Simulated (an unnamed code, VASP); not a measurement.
# Cross-check of SnCl (Cl-SnSn-Cl chair, 3 layers, AB) between VASP and the unnamed code, part 2 of 2

Wanted: the spread between two codes on one cell, functional and k mesh. The structure shown is the end of the unnamed-code relaxation below.

VASP 6.6.1 and the unnamed code.

So far: The structure; the unnamed code: relaxation, PBE with D3(BJ).

## (3) VASP: single point, PBE with D3(BJ)

Level of this step: PBE with D3(BJ); plane waves and PAW (Cl, Sn_d) (VASP).

The same cell, functional, mesh and smearing now go to VASP, with its own data sets.

Lines of VASP's logs that name or quote its potential files are left out.

Contents of INCAR:

```
SYSTEM = SnCl
PREC = Accurate
ENCUT = 400
EDIFF = 1E-06
NELM = 120
ISMEAR = -1
SIGMA = 0.05
LREAL = .FALSE.
ALGO = Normal
GGA = PE
IVDW = 12
NBANDS = 78
LORBIT = 11
LWAVE = .FALSE.
LCHARG = .FALSE.
ISIF = 2
LDIPOL = .TRUE.
IDIPOL = 3
DIPOL = 0.5 0.5 0.5
LVHAR = .TRUE.
LASPH = .TRUE.
GGA_COMPAT = .FALSE.
NELMDL = -8
KPAR = 2
```

Contents of POSCAR:

```
SnCl
1.0
    4.8672299550      0.0000000000      0.0000000000
   -2.4336149775      4.2151447871      0.0000000000
    0.0000000000      0.0000000000     77.8399999985
Cl Sn
6 6
Direct
    0.6666666667      0.3333333333      0.3596838952
    0.3333333334      0.6666666666      0.4292560629
    0.0000000000      1.0000000000      0.4606719224
    0.6666666667      0.3333333333      0.5302275317
    0.6666666667      0.3333333333      0.5752808301
    0.3333333334      0.6666666666      0.6448796858
    0.6666666667      0.3333333333      0.3901497008
    0.3333333334      0.6666666666      0.3988078664
    0.0000000000      1.0000000000      0.4911231237
    0.6666666667      0.3333333333      0.4997651099
    0.6666666667      0.3333333333      0.6057403047
    0.3333333334      0.6666666666      0.6144139664
```

Contents of KPOINTS:

```
Automatic mesh
0
Gamma
7 7 1
0 0 0
```

The projector-augmented-wave data sets are Cl and Sn_d (PBE family, release 64).

Run with:

```bash
$ mpirun -np 2 vasp_std
```

Numbers of over 12 decimals in the logs are rounded to 6 here.

Output:

```text
[banner, memory and clock lines left out]
running    2 mpi-ranks, on    1 nodes
 distrk:  each k-point on    1 cores,    2 groups
 distr:  one band on    1 cores,    1 groups

 POSCAR found type information on POSCAR ClSn
 POSCAR found :  2 types and      12 ions
 LDA part: xc-table for (Slater+PW92), standard interpolation
|                                                                             |
|           W    W    AA    RRRRR   N    N  II  N    N   GGGG   !!!           |
|           W    W   A  A   R    R  NN   N  II  NN   N  G    G  !!!           |
|           W    W  A    A  R    R  N N  N  II  N N  N  G       !!!           |
|           W WW W  AAAAAA  RRRRR   N  N N  II  N  N N  G  GGG   !            |
|           WW  WW  A    A  R   R   N   NN  II  N   NN  G    G                |
|           W    W  A    A  R    R  N    N  II  N    N   GGGG   !!!           |
|                                                                             |
|     One of the lattice vectors is very long (>50 A), but AMIN is rather     |
|     large. This can spoil convergence since charge sloshing might occur     |
|     along the long lattice vector. If problems with convergence are         |
|     observed, try to decrease AMIN to a smaller value (e.g. 0.01).          |
|     Note: This warning only applies if the self-consistency cycle is        |
|     used.                                                                   |
|                                                                             |

 POSCAR, INCAR and KPOINTS ok, starting setup
 FFT: planning ... GRIDC
 FFT: planning ... GRID_SOFT
 FFT: planning ... GRID
 WAVECAR not read
 entering main loop
       N       E                     dE             d eps       ncg     rms          rms(c)
DAV:   1     0.102791289347E+04    0.10279E+04   -0.47108E+04  1544   0.105E+03
DAV:   2     0.136260363356E+03   -0.89165E+03   -0.86836E+03  1560   0.273E+02
DAV:   3    -0.355396441119E+02   -0.17180E+03   -0.17020E+03  1592   0.128E+02
DAV:   4    -0.427995088034E+02   -0.72599E+01   -0.71961E+01  1432   0.325E+01
DAV:   5    -0.430259259345E+02   -0.22642E+00   -0.22625E+00  1594   0.643E+00
DAV:   6    -0.430346420858E+02   -0.87162E-02   -0.87139E-02  1768   0.120E+00
DAV:   7    -0.430349124435E+02   -0.27036E-03   -0.27035E-03  1842   0.180E-01
DAV:   8    -0.430349200947E+02   -0.76512E-05   -0.76502E-05  1824   0.292E-02    0.114E+01
DAV:   9    -0.412486476415E+02    0.17863E+01   -0.25244E+00  1754   0.848E+00    0.802E+00
DAV:  10    -0.411300214437E+02    0.11863E+00   -0.20123E+00  1626   0.551E+00    0.261E+00
DAV:  11    -0.411064475367E+02    0.23574E-01   -0.47299E-01  1670   0.335E+00    0.818E-01
DAV:  12    -0.411090301272E+02   -0.25826E-02   -0.59080E-02  1556   0.129E+00    0.450E-01
DAV:  13    -0.411235359581E+02   -0.14506E-01   -0.11735E-01  2074   0.193E+00    0.318E-01
DAV:  14    -0.411080269182E+02    0.15509E-01   -0.55049E-02  1746   0.139E+00    0.169E-01
[...]
DAV:  27    -0.411102138366E+02   -0.77849E-04   -0.60523E-06  1108   0.690E-03    0.283E-03
DAV:  28    -0.411102337214E+02   -0.19885E-04   -0.11886E-06   970   0.661E-03    0.276E-03
DAV:  29    -0.411102589930E+02   -0.25272E-04   -0.19479E-06  1054   0.594E-03    0.259E-03
DAV:  30    -0.411102711097E+02   -0.12117E-04   -0.64516E-07   948   0.278E-03    0.191E-03
DAV:  31    -0.411102757742E+02   -0.46645E-05   -0.18369E-07   882   0.183E-03    0.137E-03
DAV:  32    -0.411102785233E+02   -0.27491E-05   -0.44586E-08   726   0.156E-03    0.852E-04
DAV:  33    -0.411102827253E+02   -0.42020E-05   -0.91801E-08   852   0.171E-03    0.458E-04
DAV:  34    -0.411102835187E+02   -0.79340E-06   -0.42259E-08   752   0.111E-03
   1 F= -.42890895E+02 E0= -.42885520E+02  d E =-.107503E-01
```

Parts of OUTCAR (step 3):

```text
ion  position               nearest neighbor table
   1  0.667  0.333  0.360-   7 2.37
   2  0.333  0.667  0.429-   8 2.37
   3  0.000  0.000  0.461-   9 2.37
   4  0.667  0.333  0.530-  10 2.37
   5  0.667  0.333  0.575-  11 2.37
   6  0.333  0.667  0.645-  12 2.37
   7  0.667  0.333  0.390-   1 2.37   8 2.89   8 2.89   8 2.89
   8  0.333  0.667  0.399-   2 2.37   7 2.89   7 2.89   7 2.89
   9  0.000  0.000  0.491-   3 2.37  10 2.89  10 2.89  10 2.89
  10  0.667  0.333  0.500-   4 2.37   9 2.89   9 2.89   9 2.89
  11  0.667  0.333  0.606-   5 2.37  12 2.89  12 2.89  12 2.89
  12  0.333  0.667  0.614-   6 2.37  11 2.89  11 2.89  11 2.89

  LATTYP: Found a hexagonal cell.
 ALAT       =     4.8672299550
 C/A-ratio  =    15.9926694893

 Subroutine GETGRP returns: Found  6 space group operations
 (whereof  6 operations were pure point group operations)

The static configuration has the point symmetry C_3v.

 Found      8 irreducible k-points:

   k-points           NKPTS =      8   k-points in BZ     NKDIM =      8   number of bands    NBANDS=     78

   dimension x,y,z NGX =    32 NGY =   32 NGZ =  512
   dimension x,y,z NGXF=    64 NGYF=   64 NGZF= 1024

   ENCUT  =  400.0 eV  29.40 Ry    5.42 a.u.   7.94  7.94126.94*2*pi/ulx,y,z

   NELECT =     126.0000    total number of electrons

 k-points in reciprocal lattice and weights: Automatic mesh
   0.00000000  0.00000000  0.00000000       0.020
   0.14285714  0.00000000  0.00000000       0.122
   0.28571429 -0.00000000  0.00000000       0.122
   0.42857143  0.00000000  0.00000000       0.122
   0.14285714  0.14285714  0.00000000       0.122
   0.28571429  0.14285714  0.00000000       0.245
   0.42857143  0.14285714  0.00000000       0.122
   0.28571429  0.28571429  0.00000000       0.122

 dipolmoment           0.000000      0.000000     -0.000235 electrons x Angstroem

 average (electrostatic) potential at core
       1 -99.1303       2 -99.1446       3 -99.1429       4 -99.1384       5 -99.1421
       6 -99.1325       7-111.0469       8-111.0451       9-111.0447      10-111.0461
      11-111.0468      12-111.0472

 E-fermi :  -4.1660

 k-point     1 :       0.0000    0.0000    0.0000
  band No.  band energies     occupation
    ...
     62      -4.2005      1.33217
     63      -4.1734      1.07356
     64      -4.1734      1.07355
     65      -4.1493      0.83434
     66      -4.1493      0.83434
     67      -2.4207      0.00000
     68      -2.2275      0.00000
     69      -2.0025      0.00000
     70      -0.9203      0.00000
     71      -0.9203      0.00000
    ...

 k-point     2 :       0.1429    0.0000    0.0000
  band No.  band energies     occupation
    ...
     59      -5.5358      2.00000
     60      -5.4913      2.00000
     61      -4.4170      1.98688
     62      -4.3859      1.97571
     63      -4.3576      1.95759
     64      -3.1311      0.00000
     65      -3.1152      0.00000
     66      -3.1034      0.00000
     67      -2.2589      0.00000
     68      -2.0909      0.00000
    ...

 k-point     3 :       0.2857   -0.0000    0.0000
  band No.  band energies     occupation
    ...
     59      -6.0216      2.00000
     60      -5.9199      2.00000
     61      -4.7659      1.99999
     62      -4.7235      1.99997
     63      -4.6822      1.99993
     64      -2.7917      0.00000
     65      -2.7865      0.00000
     66      -2.7807      0.00000
     67      -1.8505      0.00000
     68      -1.7255      0.00000
    ...

 Edisp (eV)   -1.78061

  Total      -0.21301    -0.21301    -0.43716    -0.00000     0.00000    -0.00000
  in kB      -0.21370    -0.21370    -0.43859    -0.00000     0.00000    -0.00000
  external pressure =       -0.29 kB  Pullay stress =        0.00 kB

  energy-cutoff  :      400.00
  volume of cell :     1596.97
      direct lattice vectors                 reciprocal lattice vectors
     4.867229955  0.000000000  0.000000000     0.205455672  0.118619887  0.000000000
    -2.433614977  4.215144787  0.000000000     0.000000000  0.237239775  0.000000000
     0.000000000  0.000000000 77.839999999     0.000000000  0.000000000  0.012846865

 POSITION                                       TOTAL-FORCE (eV/Angst)
 -----------------------------------------------------------------------------------
      2.43361      1.40505     27.99779         0.000000     -0.000000      0.016066
      0.00000      2.81010     33.41329         0.000000     -0.000000     -0.017794
      0.00000      0.00000     35.85870         0.000000     -0.000000      0.019794
      2.43361      1.40505     41.27291         0.000000     -0.000000     -0.014405
      2.43361      1.40505     44.77986         0.000000     -0.000000      0.013104
      0.00000      2.81010     50.19743         0.000000     -0.000000     -0.014869
      2.43361      1.40505     30.36925        -0.000000     -0.000000     -0.009806
      0.00000      2.81010     31.04320        -0.000000     -0.000000      0.010429
      0.00000      0.00000     38.22902        -0.000000     -0.000000     -0.010137
      2.43361      1.40505     38.90172         0.000000      0.000000      0.011198
      2.43361      1.40505     47.15083         0.000000     -0.000000     -0.012247
      0.00000      2.81010     47.82598        -0.000000      0.000000      0.008667
 -----------------------------------------------------------------------------------
    total drift:                               -0.000001      0.000001     -0.002365

  FREE ENERGIE OF THE ION-ELECTRON SYSTEM (eV)
  ---------------------------------------------------
  free  energy   TOTEN  =       -42.8908948082 eV

  energy  without entropy=      -42.8801444969  energy(sigma->0) =      -42.88551965

 vacuum level on the upper side and lower side of the slab         2.229         2.231

 total charge
# of ion       s       p       d       tot
------------------------------------------
    1        1.607   3.484   0.000   5.091
    2        1.608   3.484   0.000   5.092
    3        1.608   3.484   0.000   5.092
    4        1.607   3.484   0.000   5.091
    5        1.607   3.484   0.000   5.091
    6        1.607   3.484   0.000   5.091
    7        1.185   1.076  10.001  12.262
    8        1.185   1.077  10.001  12.263
    9        1.185   1.077  10.001  12.263
   10        1.185   1.077  10.001  12.262
   11        1.185   1.076  10.001  12.262
   12        1.185   1.076  10.001  12.261
--------------------------------------------------
tot         16.753  27.361  60.006 104.120

[... 3 further parts left out ...]
```

## (4) Side by side

Known differences besides the potentials themselves: the unnamed code cuts the interaction across the vacuum, VASP repeats the sheet with a dipole correction (LDIPOL); the cutoff is 420 eV in the unnamed code and 400 eV in VASP. Total energies have different zeros and are not compared.

The largest component of a force difference here is 17 meV/Å. Where the cell holds vacuum, a pressure given here is an average over it and none of the material.

## (5) What came out

| Item | Value |
| --- | --- |
| r.m.s. force difference (single point, PBE with D3(BJ)) | 8.6 meV/Å |

**Reading.** The r.m.s. force difference is 8.6 meV/Å (single point, PBE with D3(BJ)), within the 12 meV/Å picked in this series as the mark of a large difference. Such differences can come from data sets, numerical settings and the points named under the comparisons, not from the functional's error against experiment.

[Lines on the potential files, build, host, timing and source positions are cut from VASP's logs without a mark.]

[Logs are printed without paths, hosts, clocks, repeated set-up lines and the standing remarks that a program may print on its own settings, such as how far it seeks lower states.]

[Hosts, paths, dates, database ids (printed as entryN), source tags and the programs' standing remarks are cut or masked in the printed files.]

[VASP runs that did not converge can be left out without a line of their own.]
